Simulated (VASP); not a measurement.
Computed with MS2 meta-GGA, VASP's PBE PAW potentials (set 64) (plane waves; VASP).

VASP input:

### INCAR
```
ALGO = Normal
EDIFF = 1E-7
ENCUT = 520
ISIF = 2
ISMEAR = -5
LASPH = .True.
LCHARG = .False.
LEFG = .True.
LMAXMIX = 4
LMIXTAU = .True.
LORBIT = 11
LREAL = .False.
LWAVE = .False.
METAGGA = MS2
NEDOS = 601
NELM = 100
PREC = Accurate
SYSTEM = MoS2
```

File KPOINTS:
```
kpoints
0
gamma
9 9 2
0 0 0
```

File POSCAR:
```
MoS2
1
    1.5849580936    -2.7452276679     0.0000000000
    1.5849580936     2.7452276679     0.0000000000
    0.0000000000     0.0000000000    13.2482555275
Mo S
2 4
Direct
  0.3333330000   0.6666670000   0.2500000000
  0.6666670000   0.3333330000   0.7500000000
  0.3333330000   0.6666670000   0.8676827180
  0.6666670000   0.3333330000   0.3676827180
  0.6666670000   0.3333330000   0.1323172820
  0.3333330000   0.6666670000   0.6323172820
```

KPOINTS_OPT:
```
k-points along high-symmetry lines
6
Line-mode
Reciprocal
  0.000000   0.000000   0.000000 ! GAMMA
  0.000000   0.500000   0.000000 ! M

  0.000000   0.500000   0.000000 ! M
 -0.333333   0.666667   0.000000 ! K

 -0.333333   0.666667   0.000000 ! K
  0.000000   0.000000   0.000000 ! GAMMA

  0.000000   0.000000   0.000000 ! GAMMA
  0.000000   0.000000   0.500000 ! A

  0.000000   0.000000   0.500000 ! A
  0.000000   0.500000   0.500000 ! L

  0.000000   0.500000   0.500000 ! L
 -0.333333   0.666667   0.500000 ! H

 -0.333333   0.666667   0.500000 ! H
  0.000000   0.000000   0.500000 ! A

  0.000000   0.500000   0.500000 ! L
  0.000000   0.500000   0.000000 ! M

 -0.333333   0.666667   0.500000 ! H
 -0.333333   0.666667   0.000000 ! K
```

POTCAR, in this order: Mo_sv S (PBE.64 set). Program: vasp_std.

The resulting files:

### OSZICAR
```
       N       E                     dE             d eps       ncg     rms          rms(c)
DAV:   1     0.361455047061E+03    0.36146E+03   -0.27857E+04  1688   0.148E+03
DAV:   2    -0.979885511216E+02   -0.45944E+03   -0.45045E+03  1875   0.388E+02
DAV:   3    -0.121461824806E+03   -0.23473E+02   -0.23295E+02  1877   0.759E+01
DAV:   4    -0.122026614694E+03   -0.56479E+00   -0.56296E+00  1852   0.116E+01
DAV:   5    -0.122043059943E+03   -0.16445E-01   -0.16439E-01  1953   0.177E+00    0.552E+01
DAV:   6    -0.908543559040E+02    0.31189E+02   -0.31771E+01  1610   0.492E+01    0.112E+01
DAV:   7    -0.703676224475E+02    0.20487E+02   -0.18594E+01  1627   0.285E+01    0.655E+00
DAV:   8    -0.776250801657E+02   -0.72575E+01   -0.10722E+01  1696   0.252E+01    0.796E+00
DAV:   9    -0.683980123753E+02    0.92271E+01   -0.35916E+00  1593   0.171E+01    0.267E+00
DAV:  10    -0.610737540172E+02    0.73243E+01   -0.73702E+00  1488   0.217E+01    0.189E+00
DAV:  11    -0.610235596971E+02    0.50194E-01   -0.24598E-01  1955   0.370E+00    0.153E+00
DAV:  12    -0.611392869844E+02   -0.11573E+00   -0.83060E-01  1516   0.924E+00    0.148E+00
DAV:  13    -0.611225862491E+02    0.16701E-01   -0.10665E+00  1488   0.899E+00    0.130E+00
DAV:  14    -0.607754959916E+02    0.34709E+00   -0.12980E+00  1523   0.947E+00    0.118E+00
DAV:  15    -0.608215037400E+02   -0.46008E-01   -0.65760E-02  1586   0.209E+00    0.830E-01
DAV:  16    -0.607755258347E+02    0.45978E-01   -0.37083E-02  1586   0.162E+00    0.806E-01
DAV:  17    -0.607992301855E+02   -0.23704E-01   -0.36537E-03  1803   0.563E-01    0.803E-01
DAV:  18    -0.608088148565E+02   -0.95847E-02   -0.69953E-02  1523   0.229E+00    0.777E-01
DAV:  19    -0.608421355870E+02   -0.33321E-01   -0.14195E-01  1802   0.218E+00    0.146E+00
DAV:  20    -0.608461766392E+02   -0.40411E-02   -0.99928E-03  1797   0.617E-01    0.988E-01
DAV:  21    -0.608467417817E+02   -0.56514E-03   -0.17102E-03  1593   0.284E-01    0.802E-01
DAV:  22    -0.608449654968E+02    0.17763E-02   -0.72267E-03  1786   0.522E-01    0.277E-01
DAV:  23    -0.608474683653E+02   -0.25029E-02   -0.24687E-03  1593   0.384E-01    0.153E-01
DAV:  24    -0.608472617324E+02    0.20663E-03   -0.57279E-04  1733   0.156E-01    0.117E-01
DAV:  25    -0.608472580986E+02    0.36339E-05   -0.11325E-04  1996   0.527E-02    0.102E-01
DAV:  26    -0.608475940625E+02   -0.33596E-03   -0.22873E-04  1614   0.108E-01    0.744E-02
DAV:  27    -0.608476386111E+02   -0.44549E-04   -0.37766E-05  1911   0.436E-02    0.669E-02
DAV:  28    -0.608476520405E+02   -0.13429E-04   -0.81531E-06  1769   0.226E-02    0.526E-02
DAV:  29    -0.608476506097E+02    0.14308E-05   -0.23752E-07  1486   0.293E-03    0.530E-02
DAV:  30    -0.608476576641E+02   -0.70544E-05   -0.72714E-06  1670   0.178E-02    0.428E-02
DAV:  31    -0.608476594115E+02   -0.17473E-05   -0.29856E-05  1600   0.330E-02    0.248E-02
DAV:  32    -0.608476595313E+02   -0.11987E-06   -0.31300E-05  1735   0.285E-02    0.204E-02
DAV:  33    -0.608476571606E+02    0.23707E-05   -0.77721E-06  1966   0.160E-02    0.109E-02
DAV:  34    -0.608476598792E+02   -0.27186E-05   -0.10391E-06  1577   0.656E-03    0.888E-03
DAV:  35    -0.608476665133E+02   -0.66342E-05   -0.32345E-06  1401   0.124E-02    0.109E-02
DAV:  36    -0.608476658212E+02    0.69210E-06   -0.11308E-06  1459   0.733E-03    0.892E-03
DAV:  37    -0.608476668135E+02   -0.99229E-06   -0.47601E-07  1604   0.390E-03    0.693E-03
DAV:  38    -0.608476652761E+02    0.15374E-05   -0.80042E-07  1658   0.555E-03    0.308E-03
DAV:  39    -0.608476663881E+02   -0.11120E-05   -0.13723E-07  1040   0.237E-03    0.154E-03
DAV:  40    -0.608476659799E+02    0.40814E-06   -0.58558E-08   940   0.172E-03    0.122E-03
DAV:  41    -0.608476662149E+02   -0.23496E-06   -0.53034E-08   905   0.135E-03    0.586E-04
DAV:  42    -0.608476661595E+02    0.55444E-07   -0.17438E-08   912   0.917E-04
   1 F= -.60847666E+02 E0= -.60847666E+02  d E =0.000000E+00
       N       E                     dE             ncg
       N       E                     dE             ncg
       N       E                     dE             ncg
```

### OUTCAR
```
------------------------ aborting loop because EDIFF is reached ----------------------------------------
  FORCE on cell =-STRESS in cart. coord.  units (eV):
  Direction    XX          YY          ZZ          XY          YZ          ZX
  --------------------------------------------------------------------------------------
  Total       -0.0041306     -0.0041306      0.0513459      0.0000000      0.0000000      0.0000000
  in kB       -0.0574040     -0.0574040      0.7135618      0.0000000      0.0000000      0.0000000
  external PRESSURE =       0.1995846 kB  Pullay stress =       0.0000000 kB
  volume of cell :      115.29
      direct lattice vectors                 reciprocal lattice vectors
     1.584958094 -2.745227668  0.000000000     0.315465754 -0.182134256  0.000000000
     1.584958094  2.745227668  0.000000000     0.315465754  0.182134256  0.000000000
     0.000000000  0.000000000 13.248255527     0.000000000  0.000000000  0.075481636
 POSITION                                       TOTAL-FORCE (eV/Angst)
 -----------------------------------------------------------------------------------
      1.58496      0.91508      3.31206        -0.000000     -0.000000     -0.000000
      1.58496     -0.91508      9.93619        -0.000000      0.000000     -0.000000
      1.58496      0.91508     11.49528         0.000000      0.000000     -0.002601
      1.58496     -0.91508      4.87115         0.000000      0.000000     -0.002601
      1.58496     -0.91508      1.75297         0.000000      0.000000      0.002601
      1.58496      0.91508      8.37710        -0.000000      0.000000      0.002601
 -----------------------------------------------------------------------------------
    total drift:                               -0.000224      0.001627     -0.000031
  FREE ENERGIE OF THE ION-ELECTRON SYSTEM (eV)
  ---------------------------------------------------
  free  energy   TOTEN  =       -60.8476661595 eV

  energy  without entropy=      -60.8476661595  energy(sigma->0) =      -60.84766616

 total charge

# of ion       s       p       d       tot
------------------------------------------
    1        2.286   6.227   3.881  12.394
    2        2.286   6.227   3.881  12.394
    3        1.357   2.362   0.000   3.719
    4        1.357   2.362   0.000   3.719
    5        1.357   2.362   0.000   3.719
    6        1.357   2.362   0.000   3.719
--------------------------------------------------
tot          9.998  21.904   7.762  39.664

 Electric field gradients after diagonalization (V/A^2)
 (convention: |V_zz| > |V_xx| > |V_yy|)
----------------------------------------------------------------------
 ion       V_xx      V_yy      V_zz     asymmetry (V_yy - V_xx)/ V_zz
----------------------------------------------------------------------
   1      44.079    44.074   -88.153       0.000
   2      44.079    44.074   -88.153       0.000
   3      28.539    28.538   -57.077       0.000
   4      28.539    28.538   -57.077       0.000
   5      28.539    28.538   -57.077       0.000
   6      28.539    28.538   -57.077       0.000
```
(Selected blocks of OUTCAR.)

File OUTCAR:
```
 val. band max:        6.1754877633   @ k =   0.0000   0.0000   0.0000

 cond. band min:       7.4924695587   @ k =   0.3333   0.3333   0.0000


 Fermi energy:         6.2092610169

 k-point     1 :       0.0000    0.0000    0.0000
  band No.  band energies     occupation
      1     -56.4539      2.00000
      2     -56.4539      2.00000
      3     -29.9611      2.00000
      4     -29.9610      2.00000
      5     -29.7859      2.00000
      6     -29.7859      2.00000
      7     -29.7859      2.00000
      8     -29.7859      2.00000
      9      -9.0527      2.00000
     10      -8.9472      2.00000
     11      -7.7893      2.00000
     12      -7.6137      2.00000
     13      -0.3198      2.00000
     14       0.2179      2.00000
     15       3.0584      2.00000
     16       3.0585      2.00000
     17       3.0628      2.00000
     18       3.0629      2.00000
     19       3.2374      2.00000
     20       4.2254      2.00000
     21       4.2254      2.00000
     22       4.2406      2.00000
     23       4.2407      2.00000
     24       4.6287      2.00000
     25       5.3946      2.00000
     26       6.1755      2.00000
     27       8.7942      0.00000
     28       8.7943      0.00000
     29       8.8046      0.00000
     30       8.8047      0.00000
     31       8.9006      0.00000

 k-point     2 :       0.1111    0.0000    0.0000
  band No.  band energies     occupation
      1     -56.4494      2.00000
      2     -56.4494      2.00000
      3     -29.9516      2.00000
      4     -29.9516      2.00000
      5     -29.8321      2.00000
      6     -29.8321      2.00000
      7     -29.7964      2.00000
      8     -29.7964      2.00000
      9      -8.8677      2.00000
     10      -8.7635      2.00000
     11      -7.7078      2.00000
     12      -7.5417      2.00000
     13      -0.1085      2.00000
     14       0.4247      2.00000
     15       2.6571      2.00000
     16       2.6676      2.00000
     17       2.8255      2.00000
...
```

The compound is MoS2 in the 2H layered structure. It was relaxed first, which changed the volume by +8 %.
